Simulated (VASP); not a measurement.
A 63-atom supercell of BN (zinc blende) holds O on the N site with a neighbouring B vacancy in charge state +1. It is relaxed twice with PBE, with the total moment held at 1 and at 3 μB, and the HSE06 energies are taken at these fixed geometries. Calculation: HSE06 screened hybrid, VASP's PBE PAW potentials (set 64) (plane waves; VASP 6.6.1). Run with PREC = Normal, LREAL = Auto, ISYM = 0, NELECT = 253.0, EDIFF = 1E-5, 400 eV cut-off, 1×1×1 Γ-centred mesh, Gaussian smearing of 0.050 eV, potentials B N O.

The cell is charged, with a uniform compensating background. The supercell is sampled at Γ alone, which is coarse: total energies, pressure and levels can be off, energies of defects by several tenths of an eV.

Task: Which spin state lies lower, and by how much?

Result: The state with 1 μB lies lower, by 0.17 eV in this Γ-only cell. Holding the moment fixes only the spin projection, so the 1 μB state can be a broken-symmetry mix of doublet and quartet.

The cell is a supercell with a defect, built from BN (zinc blende). The cell's shape and the atoms' positions come from PBE relaxations.
